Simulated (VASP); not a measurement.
Method: PBE GGA, VASP's PBE PAW potentials (set 64) (plane waves; VASP 6.6.1).

The input files of a VASP run:

**INCAR**
```
PREC=Accurate
LREAL=.FALSE.
EDIFF=1E-7
SIGMA=0.05
LASPH=.TRUE.
NELM=100   ! most electronic steps
ENCUT=480
LWAVE=.FALSE.
LMAXMIX=6   ! l cut-off of mixed one-centre charges
LCHARG=.FALSE.
ALGO=Normal   ! blocked Davidson
SYSTEM=HfS2
GGA=PE
ISIF=2
ISMEAR=0
```

KPOINTS:
```
Automatic mesh
0
Gamma
6 6 4
0 0 0
```

File POSCAR:
```
HfS2
1
    1.8242401190    -3.1596763528     0.0000000000
    1.8242401190     3.1596763528     0.0000000000
    0.0000000000     0.0000000000     6.5570442523
Hf S
1 2
Direct
  0.0158244055  -0.0158244055   0.0000000000
  0.3333330000   0.6666670000   0.2199338795
  0.6666670000   0.3333330000   0.7800661205
```

POTCAR, in this order: Hf_pv S (PBE.64 set). Program: vasp_std.

The run wrote:

**OSZICAR**
```
       N       E                     dE             d eps       ncg     rms          rms(c)
DAV:   1     0.928962999335E+02    0.92896E+02   -0.10577E+04  1450   0.121E+03
DAV:   2    -0.189208347058E+02   -0.11182E+03   -0.10942E+03  1887   0.245E+02
DAV:   3    -0.246923235366E+02   -0.57715E+01   -0.57609E+01  1935   0.521E+01
DAV:   4    -0.247695584363E+02   -0.77235E-01   -0.77206E-01  1950   0.688E+00
DAV:   5    -0.247716806860E+02   -0.21222E-02   -0.21221E-02  1957   0.103E+00    0.488E+01
DAV:   6    -0.230088254370E+02    0.17629E+01   -0.59119E+00  1718   0.121E+01    0.366E+01
DAV:   7    -0.229642212503E+02    0.44604E-01   -0.17842E+00  1873   0.839E+00    0.356E+00
DAV:   8    -0.229058213073E+02    0.58400E-01   -0.30009E-01  1641   0.342E+00    0.181E+00
DAV:   9    -0.229035400592E+02    0.22812E-02   -0.29020E-02  2070   0.112E+00    0.842E-01
DAV:  10    -0.229035688119E+02   -0.28753E-04   -0.30032E-03  1949   0.315E-01    0.329E-01
DAV:  11    -0.229036854907E+02   -0.11668E-03   -0.67236E-04  1989   0.156E-01    0.350E-01
DAV:  12    -0.229036530777E+02    0.32413E-04   -0.13568E-04  1928   0.639E-02    0.799E-02
DAV:  13    -0.229036564285E+02   -0.33508E-05   -0.11298E-05  1816   0.244E-02    0.154E-02
DAV:  14    -0.229036574023E+02   -0.97382E-06   -0.13968E-06  2019   0.874E-03    0.742E-03
DAV:  15    -0.229036574532E+02   -0.50854E-07   -0.13220E-07  1562   0.281E-03
   1 F= -.22903657E+02 E0= -.22903657E+02  d E =-.336598E-11
```

**OUTCAR**
```
------------------------ aborting loop because EDIFF is reached ----------------------------------------
  FORCE on cell =-STRESS in cart. coord.  units (eV):
  Direction    XX          YY          ZZ          XY          YZ          ZX
  --------------------------------------------------------------------------------------
  Total        0.0182038      0.1391807      0.1961056      0.0000000     -0.1486847      0.0000000
  in kB        0.3858414      2.9500340      4.1565963      0.0000000     -3.1514774      0.0000000
  external PRESSURE =       2.4974906 kB  Pullay stress =       0.0000000 kB
  volume of cell :       75.59
      direct lattice vectors                 reciprocal lattice vectors
     1.824240119 -3.159676353  0.000000000     0.274086725 -0.158244055  0.000000000
     1.824240119  3.159676353  0.000000000     0.274086725  0.158244055  0.000000000
     0.000000000  0.000000000  6.557044252     0.000000000  0.000000000  0.152507740
 POSITION                                       TOTAL-FORCE (eV/Angst)
 -----------------------------------------------------------------------------------
      1.82424      3.05968      0.00000         0.000000      0.362553     -0.015782
      1.82424      1.05323      1.44212         0.000000     -0.232551      0.060222
      1.82424     -1.05323      5.11493         0.000000     -0.130002     -0.044440
 -----------------------------------------------------------------------------------
    total drift:                                0.000000      0.000184      0.000003
  FREE ENERGIE OF THE ION-ELECTRON SYSTEM (eV)
  ---------------------------------------------------
  free  energy   TOTEN  =       -22.9036574532 eV

  energy  without entropy=      -22.9036574532  energy(sigma->0) =      -22.90365745
```
(Selected blocks of OUTCAR.)

Without a dispersion term in the relaxation, distances and binding between the weakly bound layers, chains or molecules are unreliable, and so is what depends on them.

The compound is HfS2 in the 1T layered structure. This cell was strained or had an atom moved on purpose.
